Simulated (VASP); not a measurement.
Data:

AlB₂ is taken in the hexagonal space group P6/mmm (No. 191), Pearson symbol hP3. Conventional cell: a = 3.006 Å, b = 3.006 Å, c = 3.292 Å, α = 90.00°, β = 90.00°, γ = 120.00°. Al on 1a sees 12 B at 2.392 Å and 6 Al at 3.006 Å. B on 2d has 3 B at 1.736 Å and 6 Al at 2.392 Å. (Neighbours: up to the widest gap in distance over summed covalent radii, below 1.35, at either atom; cation-cation and far metal-metal contacts left out.)

Calculation: PBE GGA, VASP's PBE PAW potentials (set 64) (plane waves; VASP). Numerical set-up: 600 eV cut-off, 12×12×8 Γ-centred mesh, first-order Methfessel-Paxton smearing of 0.10 eV, potentials Al B.

Each relaxation starts from this cell; other phases were not tried.

### Question
The cell is relaxed at 15 GPa. What happens?

### Answer
The volume per atom goes from 8.59 to 8.00 Å³ (-6.9 %), and the cell becomes a = b = 2.9467 Å, c = 3.1918 Å, α = β = 90.00°, γ = 120.00°, space group P6/mmm.

### Question
The cell is relaxed at 20 GPa. What happens?

### Answer
The volume per atom goes from 8.59 to 7.84 Å³ (-8.7 %), and the cell becomes a = b = 2.9293 Å, c = 3.1663 Å, α = β = 90.00°, γ = 120.00°, space group P6/mmm.

Failed runs are left out, and for metals the shear rows, which the mesh's noise covers.

The compound is AlB2 in the AlB2 type structure. The electron count is odd and the run is not spin-polarised, which forces a metal.
